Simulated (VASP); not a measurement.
A cell of SnS₂ (1T layered), near equilibrium for a functional without a dispersion correction, which leaves the layers too far apart:

```
SnS2
1.0
    1.83595    -3.17995     0.00000
    1.83595     3.17995     0.00000
    0.00000     0.00000     6.21858
Sn S
1 2
Direct
  0.00000   0.00000   0.00000
  0.33333   0.66667   0.23501
  0.66667   0.33333   0.76499
```

The numbers are results of r2SCAN meta-GGA, VASP's PBE PAW potentials (set 64) (plane waves; VASP), not measurements.

Unless said otherwise, spin-orbit coupling is left out, though it shifts the bands of the heavy elements here.

```json
[
 {"run": "as it is", "ΔE (meV/atom)": "0.0", "σxx": "0.11", "σyy": "0.11", "σzz": "0.06", "largest shear component, with its sign (GPa)": "0.00", "largest force (eV/Å)": "0.001", "gap (eV)": "1.94"},
 {"run": "after one change", "ΔE (meV/atom)": "1.1", "σxx": "0.62", "σyy": "0.62", "σzz": "1.21", "largest shear component, with its sign (GPa)": "0.00", "largest force (eV/Å)": "0.164", "gap (eV)": "1.98"}
]
```
Stress is in GPa, positive when the cell is compressed; gaps are those on the k-mesh, and 0.00 means metallic.

Q: What was changed between the two runs?
(A) atom 1 (Sn) moved by 0.050 Å along x
(B) uniaxial strain of +3.0 % along y
(C) uniaxial strain of -1.0 % along z
(D) atom 3 (S) moved by -0.200 Å along x

A: C, uniaxial strain of -1.0 % along z

The compound is SnS2 in the 1T layered structure.
